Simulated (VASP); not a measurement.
All values below come from PBE GGA, VASP's PBE PAW potentials (set 64) (plane waves; VASP 6.6.1).

VASP ran on this input.

POSCAR:
```
GaN
4.60390
  0.0000000000   0.5000000000   0.5000000000
  0.5000000000   0.0000000000   0.5000000000
  0.5000000000   0.5000000000   0.0000000000
Ga N
1 1
direct
  0.0000000000   0.0000000000   0.0000000000
  0.7500000000   0.7500000000   0.7500000000
```

INCAR:
```
LMAXMIX = 4   # l cut-off of mixed one-centre charges
EDIFF = 1E-6   # SCF stop (eV)
PREC = Accurate
ENCUT = 400   # plane-wave cut-off (eV)
ALGO = Normal   # blocked Davidson
LREAL = .FALSE.
ISIF = 2   # forces and stress, cell fixed
LCHARG = .FALSE.
NELM = 100
ISMEAR = 0   # Gaussian
SYSTEM = GaN
LWAVE = .FALSE.
LASPH = .TRUE.   # aspherical one-centre terms
SIGMA = 0.01
GGA = PE
```

### KPOINTS
```
Automatic mesh
0
G
6 6 6
0 0 0
```

POTCAR, in this order: Ga_d N (PBE.64 set). Program: vasp_std.

Output of the run:

OSZICAR:
```
       N       E                     dE             d eps       ncg     rms          rms(c)
DAV:   1     0.662114846695E+02    0.66211E+02   -0.89107E+03   480   0.209E+03
DAV:   2    -0.897132903798E+01   -0.75183E+02   -0.71879E+02   486   0.300E+02
DAV:   3    -0.139550124733E+02   -0.49837E+01   -0.49580E+01   471   0.727E+01
DAV:   4    -0.140223158214E+02   -0.67303E-01   -0.67284E-01   484   0.905E+00
DAV:   5    -0.140235280738E+02   -0.12123E-02   -0.12122E-02   466   0.113E+00    0.745E+00
DAV:   6    -0.121444437895E+02    0.18791E+01   -0.60919E+00   624   0.456E+01    0.281E+00
DAV:   7    -0.121455624517E+02   -0.11187E-02   -0.29390E-01   426   0.772E+00    0.181E+00
DAV:   8    -0.121421165014E+02    0.34460E-02   -0.79037E-02   464   0.401E+00    0.877E-01
DAV:   9    -0.121368497541E+02    0.52667E-02   -0.18436E-02   634   0.312E+00    0.235E-01
DAV:  10    -0.121372784891E+02   -0.42873E-03   -0.13608E-03   437   0.516E-01    0.932E-02
DAV:  11    -0.121371990743E+02    0.79415E-04   -0.30614E-04   596   0.340E-01    0.976E-03
DAV:  12    -0.121372039257E+02   -0.48515E-05   -0.26309E-05   449   0.784E-02    0.744E-03
DAV:  13    -0.121372038341E+02    0.91623E-07   -0.19573E-06   425   0.130E-02
   1 F= -.12137204E+02 E0= -.12137204E+02  d E =-.449884E-14
```

File OUTCAR:
```
------------------------ aborting loop because EDIFF is reached ----------------------------------------
  FORCE on cell =-STRESS in cart. coord.  units (eV):
  Direction    XX          YY          ZZ          XY          YZ          ZX
  --------------------------------------------------------------------------------------
  Total       -1.3482218     -1.3482218     -1.3482218     -0.0000000     -0.0000000     -0.0000000
  in kB      -88.5430071    -88.5430071    -88.5430071     -0.0000000     -0.0000000     -0.0000000
  external PRESSURE =     -88.5430071 kB  Pullay stress =       0.0000000 kB
  volume of cell :       24.40
      direct lattice vectors                 reciprocal lattice vectors
     0.000000000  2.301950000  2.301950000    -0.217207150  0.217207150  0.217207150
     2.301950000  0.000000000  2.301950000     0.217207150 -0.217207150  0.217207150
     2.301950000  2.301950000  0.000000000     0.217207150  0.217207150 -0.217207150
  FREE ENERGIE OF THE ION-ELECTRON SYSTEM (eV)
  ---------------------------------------------------
  free  energy   TOTEN  =       -12.1372038341 eV

  energy  without entropy=      -12.1372038341  energy(sigma->0) =      -12.13720383
```
(Selected blocks of OUTCAR.)

At this cut-off the stress carries a Pulay error, which pulls relaxed volumes low.

This is zinc-blende GaN, not the stable wurtzite phase. The structure comes from a computed database's entry, with its lattice scaled and not relaxed at this level. The negative pressure shows a stretched cell that would shrink if relaxed, and isn't due to the Pulay error alone.
